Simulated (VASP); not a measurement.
Consider the following.

```
CELL_PARAMETERS angstrom
      0.00000     3.00149     3.00149
      3.00149     0.00000     3.00149
      3.00149     3.00149     0.00000
ATOMIC_POSITIONS crystal
  Li 0.25000 0.25000 0.25000
  Li 0.74584 0.74584 0.75416
  Se 0.00000 0.00000 0.00000
```

All values below come from PBE GGA, VASP's PBE PAW potentials (set 64) (plane waves; VASP). Numerical set-up: 600 eV cut-off, 8×8×8 Γ-centred mesh, Gaussian smearing of 0.050 eV, potentials Li_sv Se.

**Question.** What does the run give for the energy per atom (σ→0), largest force, band gap (on the k-mesh) with the smallest direct gap where there is one?

**Answer.** 
The band gap (on the k-mesh) is 2.95 eV. The smallest direct gap (on the k-mesh) comes out as 3.37 eV. The energy per atom (σ→0) comes out as -3.711 eV/atom and the largest force is 0.057 eV/Å.

Only differences to runs with the same potentials and settings are physical.

The compound is Li2Se in the antifluorite structure. This cell was strained or had an atom moved on purpose.
